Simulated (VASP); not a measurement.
The level is the HSE06 screened hybrid with VASP's PBE PAW potentials (set 64) and plane waves.

VASP ran on this input.

POSCAR:
```
Ga32HP32
1
   11.0671092084     0.0000000000     0.0000000000
    0.0000000000    11.0671092084     0.0000000000
    0.0000000000     0.0000000000    11.0671092084
Ga P H
32 32 1
Direct
  0.5003356171   0.0001188066   0.9999596583
  0.7499854247   0.2497698990   0.9998510232
  0.7495916016   0.9999296386   0.2497350673
  0.0001820772   0.0001093834   0.0000702948
  0.2496616214   0.2494578537   0.9988766977
  0.5008605256   0.5010644223   0.9984288058
  0.7500418663   0.7500490262   0.0001929219
  0.2500680952   0.9991765970   0.2492432480
  0.4991053651   0.2517242619   0.2506105798
  0.7509587659   0.5002895277   0.2498359706
  0.5006625390   0.9990763236   0.5001582573
  0.7507966697   0.2494487986   0.5005269142
  0.7504040678   0.9995848259   0.7504239819
  0.9997828202   0.5002921315   0.9994755357
  0.2498421143   0.7495909313   0.9995129035
  0.9988669186   0.2494232561   0.2492758980
  0.2506591798   0.4984656534   0.2500807290
  0.5000088297   0.7506158456   0.2496407683
  0.9994992046   0.9996808457   0.5001984147
  0.2503400245   0.2497032971   0.4985352830
  0.4978456305   0.4986480432   0.4981958944
  0.7494880583   0.7494888153   0.5002617841
  0.2499377482   0.9995563393   0.7499583955
  0.5004885639   0.2494879956   0.7503802225
  0.7496821683   0.5003649753   0.7493133132
  0.9998406774   0.7502831466   0.2498540863
  0.9993029525   0.5005727822   0.5003468325
  0.2491534244   0.7507624768   0.5002780982
  0.9999357534   0.2500533738   0.7502834084
  0.2500275232   0.4995254713   0.7499748282
  0.5004493594   0.7500766871   0.7496032813
  0.0001853315   0.7497616990   0.7501925293
  0.6247371465   0.1254383763   0.1251789584
  0.8748634276   0.3750748280   0.1243183969
  0.8747071346   0.1244462927   0.3748993162
  0.1251839249   0.1249376866   0.1249372057
  0.3752769844   0.3752480674   0.1227170603
  0.6251588912   0.6251272859   0.1252154154
  0.8749412004   0.8752660607   0.1249502824
  0.3752955292   0.1237017742   0.3745195601
  0.6265270550   0.3751643319   0.3752725199
  0.8750453258   0.6255234899   0.3751054652
  0.6253592330   0.1244911438   0.6252212088
  0.8750999367   0.3751672019   0.6253078003
  0.8751543567   0.1250096209   0.8752076048
  0.1248234598   0.6249218826   0.1249562966
  0.3750272498   0.8747101927   0.1241577704
  0.1235253368   0.3745669478   0.3747689722
  0.3741080374   0.6262802461   0.3745975008
  0.6252897429   0.8746558392   0.3749492393
  0.1247024257   0.1246872470   0.6251348418
  0.3747248515   0.3739651663   0.6255413956
  0.6240289041   0.6243955550   0.6242167355
  0.8748847825   0.8743854385   0.6250273148
  0.3750383215   0.1244762479   0.8746861234
  0.6255664223   0.3750219408   0.8745903951
  0.8746546367   0.6250405854   0.8746970255
  0.1246263567   0.8753414360   0.3747715186
  0.1251177865   0.6247480855   0.6252118972
  0.3750233101   0.8748868029   0.6250181514
  0.1248089601   0.3751158555   0.8748039815
  0.3749537579   0.6252516182   0.8740619505
  0.6250609487   0.8748296464   0.8751547609
  0.1249992710   0.8748915183   0.8751044153
  0.3726997727   0.3730874572   0.3781782924
```

File KPOINTS:
```
Automatic mesh
0
Gamma
1 1 1
0 0 0
```

**INCAR**
```
HFSCREEN = 0.2   # 1/Angstrom
LORBIT = 10
PREC = Normal
GGA = PE   # PBE
ENCUT = 400   # plane-wave cut-off (eV)
NUPDOWN = 1
LWAVE = F
LHFCALC = T
ALGO = Normal   # blocked Davidson
LREAL = Auto   # projection in real space or not
SYSTEM = Ga32HP32
ISPIN = 2   # spin-polarised
SIGMA = 0.05   # width (eV)
EDIFF = 1E-5
LCHARG = F
NELM = 50   # most electronic steps
ISYM = 0
ISIF = 0
AEXX = 0.25
MAGMOM = 65*0.0154
PRECFOCK = Fast
ISMEAR = 0   # Gaussian
LMAXMIX = 4   # l cut-off of mixed one-centre charges
LASPH = T
NELMIN = 4
```

POTCAR, in this order: Ga P H (PBE.64 set). Program: vasp_gam. Read from the step before: WAVECAR.

**Question.** What will the output report for the number of irreducible k-points (NKPTS), largest plane-wave count, FFT grid (NGX, NGY, NGZ)?

**Answer.** 
The number of irreducible k-points (NKPTS) is 1 and the largest plane-wave count comes out as 12287. The FFT grid (NGX, NGY, NGZ) is 54 × 54 × 54.

The cell is a supercell with a defect, built from GaP (zinc blende): H_i. The cell's shape comes from a PBE relaxation.
